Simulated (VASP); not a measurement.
Method: PBEsol GGA, VASP's PBE PAW potentials (set 64) (plane waves; VASP).

A VASP calculation is set up with these files.

**INCAR**
```
SYSTEM = In
PREC = Accurate; ENCUT = 400; LREAL = .FALSE.
LASPH = .TRUE.; ICHARG = 11
EDIFF = 1E-7; NELM = 100; ALGO = Normal
LMAXMIX = 4
ISMEAR = 0; SIGMA = 0.05
GGA = PS
LWAVE = .FALSE.; LCHARG = .FALSE.; LORBIT = 11
```

**KPOINTS**
```
k-points along high-symmetry lines
15
Line-mode
Reciprocal
  0.000000   0.000000   0.000000 ! GAMMA
  0.500000  -0.500000   0.500000 ! H

  0.500000  -0.500000   0.500000 ! H
  0.000000   0.000000   0.500000 ! N

  0.000000   0.000000   0.500000 ! N
  0.000000   0.000000   0.000000 ! GAMMA

  0.000000   0.000000   0.000000 ! GAMMA
  0.250000   0.250000   0.250000 ! P

  0.250000   0.250000   0.250000 ! P
  0.500000  -0.500000   0.500000 ! H

  0.250000   0.250000   0.250000 ! P
  0.000000   0.000000   0.500000 ! N
```

File POSCAR:
```
In
1
   -1.8616348853     1.8616348853     1.8616348853
    1.8616348853    -1.8616348853     1.8616348853
    1.8616348853     1.8616348853    -1.8616348853
In
1
Direct
  1.0000000000   1.0000000000   1.0000000000
```

POTCAR, in this order: In_d (PBE.64 set). Program: vasp_std. Read from the step before: CHGCAR.

What VASP printed:

OUTCAR:
```
 ion  position               nearest neighbor table
   1  0.000  0.000  0.000-
  LATTYP: Found a body centered cubic cell.
 ALAT       =     3.7232697706
 Subroutine PRICEL returns:
 Original cell was already a primitive cell.
 Subroutine GETGRP returns: Found 48 space group operations
The static configuration has the point symmetry O_h .
The dynamic configuration has the point symmetry O_h .
 Subroutine INISYM returns: Found 48 space group operations
   k-points           NKPTS =     90   k-points in BZ     NKDIM =     90   number of bands    NBANDS=     10
   number of dos      NEDOS =    301   number of ions     NIONS =      1
   total plane-waves  NPLWV =  13824
   dimension x,y,z NGX =    24 NGY =   24 NGZ =   24
   dimension x,y,z NGXF=    48 NGYF=   48 NGZF=   48
   ions per type =               1
   PREC   = accura    normal or accurate (medium, high low for compatibility)
   ISTART =      0    job   : 0-new  1-cont  2-samecut
   ICHARG =     11    charge: 1-file 2-atom 10-const
   ISPIN  =      1    spin polarized calculation?
   LNONCOLLINEAR =      F non collinear calculations
   LSORBIT =      F    spin-orbit coupling
   INIWAV =      1    electr: 0-lowe 1-rand  2-diag
   ENCUT  =  400.0 eV  29.40 Ry    5.42 a.u.   5.26  5.26  5.26*2*pi/ulx,y,z
   NELM   =    100;   NELMIN=  2; NELMDL= -5     # of ELM steps
   EDIFF  = 0.1E-06   stopping-criterion for ELM
   LREAL  =      F    real-space projection
   NLSPLINE    = F    spline interpolate recip. space projectors
   LMAXMIX     =    4 max onsite mixed and CHGCAR
   VOSKOWN=      0    Vosko Wilk Nusair interpolation
   EDIFFG = 0.1E-05   stopping-criterion for IOM
   NSW    =      0    number of steps for IOM
   NBLOCK =      1;   KBLOCK =      1    inner block; outer block
   IBRION =     -1    ionic relax: 0-MD 1-quasi-New 2-CG
   NFREE  =      0    steps in history (QN), initial steepest desc. (CG)
   ISIF   =      2    stress and relaxation
   ISYM   =      2    0-nonsym 1-usesym 2-fastsym
   TEIN   =    0.0    initial temperature
   TEBEG  =    0.0;   TEEND  =   0.0 temperature during run
   SMASS  =  -3.00    Nose mass-parameter (am)
   PSTRESS=    0.0 pullay stress
   NELECT =      13.0000    total number of electrons
   EFERMI =   0.00;   METHOD = LEGACY
   ISMEAR =     0;   SIGMA  =   0.05  broadening in eV -4-tet -1-fermi 0-gaus
   IALGO  =     38    algorithm
   LDIAG  =      T    sub-space diagonalisation (order eigenvalues)
   IMIX   =      4    mixing-type and parameters
     AMIX     =   0.40;   BMIX     =  1.00
     AMIX_MAG =   1.60;   BMIX_MAG =  1.00
     AMIN     =   0.10
   GGA     = PS    functional components
   VOSKOWN =     0    Vosko Wilk Nusair interpolation
   LHFCALC =     F    Hartree Fock is set to
   LHFONE  =     F    Hartree Fock one center treatment
   AEXX    =    0.0000 exact exchange contribution
   IVDW    =     0    specifies the selected vdW correction
   LEPSILON=     F    determine dielectric tensor
   LRPA    =     F    only Hartree local field effects (RPA)
  energy-cutoff  :      400.00
  volume of cell :       25.81
      direct lattice vectors                 reciprocal lattice vectors
    -1.861634885  1.861634885  1.861634885     0.000000000  0.268581129  0.268581129
     1.861634885 -1.861634885  1.861634885     0.268581129  0.000000000  0.268581129
     1.861634885  1.861634885 -1.861634885     0.268581129  0.268581129  0.000000000
 k-point     1 :   0.0000 0.0000 0.0000  plane waves:     459
 k-point     2 :   0.0357-0.0357 0.0357  plane waves:     459
 k-point     3 :   0.0714-0.0714 0.0714  plane waves:     462
 k-point     4 :   0.1071-0.1071 0.1071  plane waves:     466
 k-point     5 :   0.1429-0.1429 0.1429  plane waves:     466
 k-point     6 :   0.1786-0.1786 0.1786  plane waves:     470
 k-point     7 :   0.2143-0.2143 0.2143  plane waves:     470
 k-point     8 :   0.2500-0.2500 0.2500  plane waves:     458
 k-point     9 :   0.2857-0.2857 0.2857  plane waves:     462
 k-point    10 :   0.3214-0.3214 0.3214  plane waves:     466
 k-point    11 :   0.3571-0.3571 0.3571  plane waves:     466
...
```

File OSZICAR:
```
       N       E                     dE             d eps       ncg     rms          rms(c)
DAV:   1     0.658229869836E+02    0.65823E+02   -0.56724E+03  1808   0.139E+03
DAV:   2     0.415731040678E+00   -0.65407E+02   -0.64262E+02  1820   0.260E+02
DAV:   3    -0.205352069079E+01   -0.24693E+01   -0.24551E+01  2242   0.623E+01
DAV:   4    -0.210276023287E+01   -0.49240E-01   -0.49204E-01  2366   0.817E+00
DAV:   5    -0.210476441026E+01   -0.20042E-02   -0.20041E-02  2428   0.129E+00
DAV:   6    -0.210482643462E+01   -0.62024E-04   -0.62024E-04  2520   0.184E-01
DAV:   7    -0.210482689852E+01   -0.46390E-06   -0.46414E-06  2452   0.188E-02
DAV:   8    -0.210482690409E+01   -0.55747E-08   -0.47706E-08  1754   0.201E-03
   1 F= -.21048269E+01 E0= -.21037457E+01  d E =-.216240E-02
```

File OUTCAR:
```
 val. band max:        7.3461698887   @ k =   0.4286  -0.4286   0.5000

 cond. band min:       7.5682509283   @ k =   0.1964   0.1964   0.1964



 k-point     1 :       0.0000    0.0000    0.0000
  band No.  band energies     occupation
      1      -7.0899      2.00000
      2      -7.0899      2.00000
      3      -7.0899      2.00000
      4      -6.7988      2.00000
      5      -6.7988      2.00000
      6      -2.1415      2.00000
      7      18.7564      0.00000
      8      18.7564      0.00000
      9      18.7564      0.00000
     10      20.5618      0.00000

 k-point     2 :       0.0357   -0.0357    0.0357
  band No.  band energies     occupation
      1      -7.0870      2.00000
      2      -7.0870      2.00000
      3      -7.0846      2.00000
      4      -6.8037      2.00000
      5      -6.7975      2.00000
      6      -2.0819      2.00000
      7      18.3275      0.00000
      8      18.4084      0.00000
      9      18.4084      0.00000
     10      20.0697      0.00000

 k-point     3 :       0.0714   -0.0714    0.0714
  band No.  band energies     occupation
      1      -7.0782      2.00000
      2      -7.0782      2.00000
      3      -7.0687      2.00000
      4      -6.8181      2.00000
      5      -6.7947      2.00000
      6      -1.9022      2.00000
      7      17.3593      0.00000
      8      17.5024      0.00000
      9      17.5024      0.00000
     10      19.0441      0.00000

 k-point     4 :       0.1071   -0.1071    0.1071
  band No.  band energies     occupation
      1      -7.0629      2.00000
      2      -7.0629      2.00000
      3      -7.0431      2.00000
      4      -6.8414      2.00000
      5      -6.7937      2.00000
      6      -1.6011      2.00000
      7      16.2366      0.00000
      8      16.3824      0.00000
      9      16.3824      0.00000
     10      18.0458      0.00000

 k-point     5 :       0.1429   -0.1429    0.1429
  band No.  band energies     occupation
...
```

The density is held fixed in this step, so its total energy and stress have no physical meaning. This cell is a metal, with an odd number of electrons: the "val. band max" and "cond. band min" in the log are only the sampled levels nearest the Fermi level on either side, and their spacing is no band gap. Unless said otherwise, spin-orbit coupling is left out, though it shifts the bands of the heavy elements here.

The structure was generated: In was put into the bcc type (Im-3m), which need not be its known phase. It was relaxed first.
